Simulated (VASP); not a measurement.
Calculation: LDA (Ceperley-Alder, Perdew-Zunger), VASP's LDA PAW potentials (set 64) (plane waves; VASP).

Input for VASP

File POSCAR:
```
InP
1
    4.1258301952     0.0000000000     0.0000000000
    0.0000000000     4.1258301952     0.0000000000
    0.0000000000     0.0000000000     5.8141732738
In P
2 2
Direct
  0.0000000000   1.0000000000   0.0000000000
  0.5000000000   0.5000000000   0.5000000000
  0.5000000000   1.0000000000   0.2500000000
  0.0000000000   0.5000000000   0.7500000000
```

**KPOINTS**
```
Automatic mesh
0
Gamma
6 6 4
0 0 0
```

### INCAR
```
# general
SYSTEM              = InP
PREC                = Accurate
ENCUT               = 500   # plane-wave cut-off (eV)
LREAL               = .FALSE.   # projection in real space or not
LASPH               = .TRUE.

# electronic loop
EDIFF               = 1E-6
NELM                = 100   # most electronic steps
ALGO                = Normal   # blocked Davidson
LMAXMIX             = 4

# smearing
ISMEAR              = 0
SIGMA               = 0.05   # width (eV)

# ions
IBRION              = 2
NSW                 = 30   # most ionic steps
ISIF                = 3   # ions, shape and volume
EDIFFG              = -0.01

# output
LWAVE               = .FALSE.
LCHARG              = .FALSE.

# other
LATTICE_CONSTRAINTS = .FALSE. .FALSE. .TRUE.
```

POTCAR, in this order: In_d P (LDA.64 set). Program: vasp_std.

Output of the run:

### OSZICAR
```
       N       E                     dE             d eps       ncg     rms          rms(c)
DAV:   1     0.297621345644E+03    0.29762E+03   -0.16492E+04  1320   0.182E+03
DAV:   2     0.104425050755E+02   -0.28718E+03   -0.28236E+03  1374   0.424E+02
DAV:   3    -0.189510324641E+02   -0.29394E+02   -0.28843E+02  1614   0.152E+02
DAV:   4    -0.201638511615E+02   -0.12128E+01   -0.12100E+01  1618   0.325E+01
DAV:   5    -0.202284154854E+02   -0.64564E-01   -0.64556E-01  2054   0.664E+00    0.853E+00
DAV:   6    -0.194282263606E+02    0.80019E+00   -0.17633E+00  1812   0.188E+01    0.491E+00
DAV:   7    -0.193514085997E+02    0.76818E-01   -0.61745E-01  2034   0.505E+00    0.161E+00
DAV:   8    -0.193394747137E+02    0.11934E-01   -0.77449E-02  2022   0.333E+00    0.695E-01
DAV:   9    -0.193386862186E+02    0.78850E-03   -0.13926E-02  1830   0.189E+00    0.228E-01
DAV:  10    -0.193382469004E+02    0.43932E-03   -0.17272E-03  2046   0.618E-01    0.111E-01
DAV:  11    -0.193382580988E+02   -0.11198E-04   -0.40677E-04  2076   0.179E-01    0.118E-01
DAV:  12    -0.193382545177E+02    0.35811E-05   -0.58670E-05  1696   0.539E-02    0.274E-02
DAV:  13    -0.193382540231E+02    0.49455E-06   -0.42328E-06  1302   0.195E-02
   1 F= -.19338254E+02 E0= -.19338254E+02  d E =-.193383E+02
```

### OUTCAR
```
------------------------ aborting loop because EDIFF is reached ----------------------------------------
  FORCE on cell =-STRESS in cart. coord.  units (eV):
  Direction    XX          YY          ZZ          XY          YZ          ZX
  --------------------------------------------------------------------------------------
  Total       -0.0163728     -0.0163728      0.0175714      0.0000000      0.0000000      0.0000000
  in kB       -0.2650469     -0.2650469      0.2844504      0.0000000      0.0000000      0.0000000
  external PRESSURE =      -0.0818811 kB  Pullay stress =       0.0000000 kB
  volume of cell :       98.97
      direct lattice vectors                 reciprocal lattice vectors
     4.125830195  0.000000000  0.000000000     0.242375462  0.000000000  0.000000000
     0.000000000  4.125830195  0.000000000     0.000000000  0.242375462  0.000000000
     0.000000000  0.000000000  5.814173274     0.000000000  0.000000000  0.171993498
  FREE ENERGIE OF THE ION-ELECTRON SYSTEM (eV)
  ---------------------------------------------------
  free  energy   TOTEN  =       -19.3382540231 eV

  energy  without entropy=      -19.3382540231  energy(sigma->0) =      -19.33825402

 reached required accuracy - stopping structural energy minimisation
```
(Selected blocks of OUTCAR.)

The compound is InP in the zinc blende structure. This is a bulk cell without vacuum, standing for a film held at an in-plane strain of +0 % and +0 %; only c may relax. Its c/a of 1.409 lies slightly below the √2 of cubic zinc blende. That small distortion is an artefact of the coarse 6×6×4 k-mesh, which doesn't keep the cubic symmetry, and not a property of InP.
